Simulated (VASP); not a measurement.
Method: PBEsol GGA, VASP's PBE PAW potentials (set 64) (plane waves; VASP).

VASP input:

INCAR:
```
SYSTEM = PtTe2
PREC = Accurate; ENCUT = 520; LREAL = .FALSE.
LASPH = .TRUE.
EDIFF = 1E-7; NELM = 100; ALGO = Normal
LMAXMIX = 6
ISMEAR = -5
GGA = PS
ISIF = 2
LWAVE = .FALSE.; LCHARG = .TRUE.; LORBIT = 11
NEDOS = 601
LEFG = .TRUE.
```

### POSCAR
```
PtTe2
1
    2.0234623432    -3.5047392037     0.0000000000
    2.0234623432     3.5047392037    -0.0000000000
   -0.0000000000    -0.0000000000     5.1150783202
Te Pt
2 1
Direct
  0.3333330000   0.6666670000   0.2628471559
  0.6666670000   0.3333330000   0.7371528441
  0.0000000000   0.0000000000   1.0000000000
```

**KPOINTS**
```
Automatic mesh
0
Gamma
10 10 7
0 0 0
```

POTCAR, in this order: Te Pt (PBE.64 set). Program: vasp_std.

Output

### OSZICAR
```
       N       E                     dE             d eps       ncg     rms          rms(c)
DAV:   1     0.107716726163E+03    0.10772E+03   -0.94269E+03  2416   0.125E+03
DAV:   2    -0.114484471406E+02   -0.11917E+03   -0.11693E+03  3135   0.218E+02
DAV:   3    -0.156746263026E+02   -0.42262E+01   -0.42121E+01  2918   0.444E+01
DAV:   4    -0.157274980370E+02   -0.52872E-01   -0.52866E-01  3169   0.534E+00
DAV:   5    -0.157283622392E+02   -0.86420E-03   -0.86348E-03  2890   0.573E-01    0.137E+01
DAV:   6    -0.154248514272E+02    0.30351E+00   -0.28930E+00  2491   0.154E+01    0.916E+00
DAV:   7    -0.152938684045E+02    0.13098E+00   -0.67414E-01  2456   0.843E+00    0.389E+00
DAV:   8    -0.152650300806E+02    0.28838E-01   -0.77652E-02  2652   0.236E+00    0.108E+00
DAV:   9    -0.152636732123E+02    0.13569E-02   -0.96764E-03  2701   0.889E-01    0.509E-01
DAV:  10    -0.152637398173E+02   -0.66605E-04   -0.12933E-03  2778   0.277E-01    0.840E-02
DAV:  11    -0.152637990969E+02   -0.59280E-04   -0.23037E-04  2687   0.136E-01    0.335E-02
DAV:  12    -0.152637862225E+02    0.12874E-04   -0.16030E-05  2764   0.297E-02    0.293E-02
DAV:  13    -0.152637759902E+02    0.10232E-04   -0.16358E-06  2701   0.831E-03    0.696E-03
DAV:  14    -0.152637639722E+02    0.12018E-04   -0.24460E-06  2652   0.146E-02    0.254E-03
DAV:  15    -0.152637637745E+02    0.19763E-06   -0.13157E-07  1326   0.261E-03    0.797E-04
DAV:  16    -0.152637633024E+02    0.47208E-06   -0.14441E-08  1312   0.105E-03    0.438E-04
DAV:  17    -0.152637633454E+02   -0.42945E-07   -0.20032E-09  1249   0.357E-04
   1 F= -.15263763E+02 E0= -.15263763E+02  d E =0.000000E+00
```

File OUTCAR:
```
------------------------ aborting loop because EDIFF is reached ----------------------------------------
  FORCE on cell =-STRESS in cart. coord.  units (eV):
  Direction    XX          YY          ZZ          XY          YZ          ZX
  --------------------------------------------------------------------------------------
  Total       -0.0180973     -0.0180973      0.0257133     -0.0000000      0.0000000      0.0000000
  in kB       -0.3996601     -0.3996600      0.5678523     -0.0000000      0.0000000      0.0000000
  external PRESSURE =      -0.0771559 kB  Pullay stress =       0.0000000 kB
  volume of cell :       72.55
      direct lattice vectors                 reciprocal lattice vectors
     2.023462343 -3.504739204  0.000000000     0.247101213 -0.142663968  0.000000000
     2.023462343  3.504739204  0.000000000     0.247101213  0.142663968  0.000000000
     0.000000000  0.000000000  5.115078320     0.000000000  0.000000000  0.195500428
  FREE ENERGIE OF THE ION-ELECTRON SYSTEM (eV)
  ---------------------------------------------------
  free  energy   TOTEN  =       -15.2637633454 eV

  energy  without entropy=      -15.2637633454  energy(sigma->0) =      -15.26376335

 total charge

# of ion       s       p       d       tot
------------------------------------------
    1        1.397   1.853   0.074   3.325
    2        1.397   1.853   0.074   3.325
    3        0.669   0.633   8.092   9.395
--------------------------------------------------
tot          3.464   4.340   8.241  16.045
```
(Selected blocks of OUTCAR.)

For a metal the tetrahedron method with Blöchl corrections gives inexact stress and forces.

The compound is PtTe2 in the 1T layered structure. It was relaxed first.
